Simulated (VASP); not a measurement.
**BeSiAs2 (II-IV-V2 ordering on zincblende lattice), LDA single-point calculation: VASP's output and the unnamed code's**

POSCAR

```
Be Si As
 1.0000000000000000
     1.8862829600625484    1.0890459747599162    6.1555955404261935
    -1.8862829600625484    1.0890459747599162    6.1555955404261935
     0.0000000000000000   -2.1780919495198332    6.1555955404261935
 Be  Si  As
   1   1   2
Cartesian
  1.8862829600625481  1.0890459747599159  6.3099508276767935
 -0.0000000000000000 -0.0000000000000004  9.0862695909372597
  0.0000000000000000 -0.0000000000000004  6.7948958929029359
 -0.0000000000000001 -0.0000000000000007 16.2813558161467107
```

VASP ran with the recommended LDA PAW datasets (16 valence electrons in the cell).

From OUTCAR

```
k-points           NKPTS =     65   k-points in BZ     NKDIM =     65   number of bands    NBANDS=     16

   NELECT =      16.0000    total number of electrons

   dimension x,y,z NGX =    50 NGY =   50 NGZ =   50
   dimension x,y,z NGXF=   100 NGYF=  100 NGZF=  100

  energy-cutoff  :      520.00
  volume of cell :       75.87
      direct lattice vectors                 reciprocal lattice vectors
     1.886282960  1.089045975  6.155595540     0.265071578  0.153039147  0.054151273
    -1.886282960  1.089045975  6.155595540    -0.265071578  0.153039147  0.054151273
     0.000000000 -2.178091950  6.155595540     0.000000000 -0.306078293  0.054151273

 k-points in reciprocal lattice and weights: KPOINTS created by Atomic Simulation Env
   0.00000000  0.00000000  0.00000000       0.002
   0.12500000  0.00000000 -0.00000000       0.012
   0.25000000  0.00000000 -0.00000000       0.012
   0.37500000  0.00000000  0.00000000       0.012
   0.50000000  0.00000000 -0.00000000       0.006
   0.12500000  0.12500000 -0.00000000       0.012
   0.25000000  0.12500000  0.00000000       0.023
   0.37500000  0.12500000 -0.00000000       0.023
   ...

 E-fermi :   4.9513

 k-point     1 :       0.0000    0.0000    0.0000
  band No.  band energies     occupation
      1      -8.9687      2.00000
      2      -6.2827      2.00000
      3      -2.5383      2.00000
      4       2.9260      2.00000
      5       2.9260      2.00000
      6       4.4417      2.00000
      7       4.9810      0.36952
      8       4.9810      0.36952
      9       5.2483      0.00000
     10       7.1826      0.00000
     11       7.1826      0.00000
     12       7.7077      0.00000
     13       8.7393      0.00000
     14       9.6005      0.00000
     15       9.6005      0.00000
     16      11.9899      0.00000

 k-point     2 :       0.1250    0.0000   -0.0000
  band No.  band energies     occupation
      1      -8.7930      2.00000
      2      -6.1936      2.00000
      3      -2.4010      2.00000
      4       1.5817      2.00000
      5       2.6370      2.00000
      6       3.8354      2.00000
      7       4.0948      2.00000
      8       4.5308      2.00000
      9       6.2480      0.00000
     10       7.3515      0.00000
     11       7.8358      0.00000
     12       8.0913      0.00000
     13       9.0550      0.00000
     14      10.0202      0.00000
     15      10.2167      0.00000
     16      12.5730      0.00000

 k-point     3 :       0.2500    0.0000   -0.0000
  band No.  band energies     occupation
      1      -8.2845      2.00000
      2      -5.9858      2.00000
      3      -2.1797      2.00000
      4      -0.0199      2.00000
      5       2.0927      2.00000
      6       2.1421      2.00000
      7       3.1786      2.00000
      8       3.8098      2.00000
      9       6.1704      0.00000
     10       7.9720      0.00000
     11       8.8644      0.00000
     12       9.0120      0.00000
     13       9.5285      0.00000
     14      10.7719      0.00000
     15      11.6211      0.00000
     16      12.5379      0.00000

 k-point     4 :       0.3750    0.0000    0.0000
  band No.  band energies     occupation
      1      -7.5303      2.00000
      2      -5.8979      2.00000
      3      -2.6052      2.00000
      4      -0.2020      2.00000
      5       0.8243      2.00000
      6       1.6709      2.00000
      7       2.0339      2.00000
      8       3.2904      2.00000
      9       5.8481      0.00000
     10       8.1964      0.00000
     11       8.7201      0.00000
     12       9.7882      0.00000
     13       9.8056      0.00000
     14      11.3448      0.00000
     15      12.0375      0.00000
     16      12.8624      0.00000

 k-point     5 :       0.5000    0.0000   -0.0000
  band No.  band energies     occupation
      1      -6.9655      2.00000
      2      -6.0922      2.00000
      3      -2.9612      2.00000
      4       0.1036      2.00000
      5       0.7101      2.00000
      6       1.0547      2.00000
      7       1.5188      2.00000
      8       3.1070      2.00000
      9       5.7154      0.00000
     10       8.1309      0.00000
     11       8.6839      0.00000
     12       9.9971      0.00000
     13      10.1450      0.00000
     14      10.7896      0.00000
     15      11.6642      0.00000
     16      12.8560      0.00000

 k-point     6 :       0.1250    0.1250   -0.0000
  band No.  band energies     occupation
      1      -8.7841      2.00000
      2      -6.2295      2.00000
      3      -2.3324      2.00000
      4       1.6121      2.00000
      5       2.5773      2.00000
      6       3.5046      2.00000
      7       4.3151      2.00000
      8       4.7110      1.99999
      9       6.0345      0.00000
     10       7.6434      0.00000
     11       7.7152      0.00000
     12       8.0181      0.00000
     13       9.0325      0.00000
     14      10.1637      0.00000
     15      10.2419      0.00000
     16      12.3521      0.00000

 ...

  Total       -1.0793484     -1.0793484     -1.0505110      0.0000000      0.0000000      0.0000000
  in kB      -22.7928089    -22.7928089    -22.1838431      0.0000000      0.0000000      0.0000000
  external PRESSURE =     -22.5898203 kB  Pullay stress =       0.0000000 kB

 POSITION                                       TOTAL-FORCE (eV/Angst)
 -----------------------------------------------------------------------------------
      0.00000     -0.00000      0.15436         0.000000      0.000000     -0.032563
      0.00000     -0.00000      9.08627         0.000000     -0.000000      0.025988
      0.00000     -0.00000      6.79490         0.000000      0.000000     -0.204978
      0.00000     -0.00000     16.28136         0.000000     -0.000000      0.211553
 -----------------------------------------------------------------------------------
    total drift:                                0.000000     -0.000000     -0.000065

  FREE ENERGIE OF THE ION-ELECTRON SYSTEM (eV)
  ---------------------------------------------------
  free  energy   TOTEN  =       -21.5292600850 eV

  energy  without entropy=      -21.5289469012  energy(sigma->0) =      -21.52910349
```

Each program uses its own PAW datasets. VASP's cell holds 16 valence electrons and the unnamed code's 36. LDA means the Perdew–Zunger form with relativistic exchange in VASP and the Perdew–Wang form in the unnamed code. The unnamed code's stress includes a Pulay correction; VASP's doesn't.

What does the unnamed code give for the same cell and level of theory?

gap between bands v and c -0.03 eV (bands overlap: a metal); least direct gap 0.26 eV; pressure -2.7 GPa; largest force 0.18 eV/Å.

The unnamed code printed

```
SCF 1 converged in 8 iterations: F = -10244.816441 eV  dr2 = 7.65e-9
  greatest PAW one-centre occupation: 0.999 electrons in one spin orbital (limit 2), on the As atom at site 3 (counted from 0), in its partial waves of l = 2
NSCF: frozen V_eff on 9 k-points
SCF converged after 8 iterations
Free energy (F): -10244.816441 eV
Harris-Foulkes:  -10244.816441 eV  (|F-HF|=1.65e-9)
Internal energy: -10244.816126 eV  (E = F + TS)
E sigma→0 (E₀):  -10244.816284 eV
Entropy (-TS):   -0.000315 eV (-0.079 meV/atom)
Fermi energy:    7.972381 eV
--- Per-component energies (eV) ---
  E_band       = -517.121244
  E_kinetic    = 268.325121
  E_local      = -3959.188184  (includes V_loc(G=0)·N_el)
  E_nonlocal   = -1298.787381
  E_hartree    = 2125.735025
  E_xc         = -232.289587
  E_vxc        = -227.148504  (∫ρ·V_xc dr)
  E_paw        = -4049.202809  (= ΣΔE_a)
  E_vpaw       = 448.205022  (= ΣTr[D̂ρ^β])
  E_aug_tail   = 0.000025  (compensation charges beyond the density's cutoff)
  E_ewald      = -3103.673415
  E_core_change = 4.265078  (= ΣΔE_core)
  E_smearing   = -0.000315  (= −TS)
  E_closure    = 0.000000  (closes the sum)
  Σ components = -10244.816441   (vs F -10244.816441, Δ=0.00e0)
--- Forces (eV/Å), atoms counted from 1 ---
  atom   1  Be     0.00000000    -0.00000000    -0.02097915
  atom   2  Si     0.00000000     0.00000000     0.00401000
  atom   3  As     0.00000000    -0.00000000    -0.16212052
  atom   4  As     0.00000000     0.00000000     0.17908087
  max |Σ_I F_I| component: 8.79e-6 eV/Å
--- Stress (GPa, compression-positive) ---
       -2.646272       0.000000       0.000000
        0.000000      -2.646272      -0.000000
        0.000000      -0.000000      -2.700663
  P = ⅓ Tr σ = -2.6644 GPa (-26.644 kbar)
--- Band table (eV; the first three rows and the last of 65) ---
  k-point 0: bands = ["-28.2357", "-28.2357", "-28.1768", "-28.1768", "-28.1638", "-26.9974", "-26.9440", "-26.9440", "-26.8448", "-26.8448", "-5.9612", "-3.2911", "0.4806", "5.9535", "5.9535", "7.4490", "7.9983", "7.9983", "8.2535", "10.2165", "10.2165", "10.7303", "11.7467"]
  k-point 1: bands = ["-28.2357", "-28.2352", "-28.1770", "-28.1769", "-28.1635", "-26.9972", "-26.9442", "-26.9441", "-26.8447", "-26.8443", "-5.7858", "-3.2026", "0.6168", "4.6082", "5.6658", "6.8519", "7.1069", "7.5499", "9.2611", "10.3747", "10.8676", "11.1206", "12.0756"]
  k-point 2: bands = ["-28.2358", "-28.2341", "-28.1774", "-28.1770", "-28.1629", "-26.9967", "-26.9445", "-26.9442", "-26.8445", "-26.8431", "-5.2789", "-2.9966", "0.8345", "3.0121", "5.1233", "5.1615", "6.1942", "6.8304", "9.1984", "10.9894", "11.8828", "12.0404", "12.5577"]
  k-point 64: bands = ["-28.2357", "-28.2357", "-28.1769", "-28.1769", "-28.1638", "-26.9974", "-26.9440", "-26.9440", "-26.8448", "-26.8448", "-5.7398", "-3.9937", "2.8056", "3.7841", "6.0804", "6.0804", "7.5161", "7.5161", "8.6863", "10.8741", "10.8741", "11.4098", "13.2099"]
```

Time and hardware: the LDA single point behind this (4 atoms in its input) took 4 min (wall time) on one MPI rank of Intel Xeon Platinum 8488C. Command: `mpirun -np 1 vasp_std`. The host was shared with other jobs.
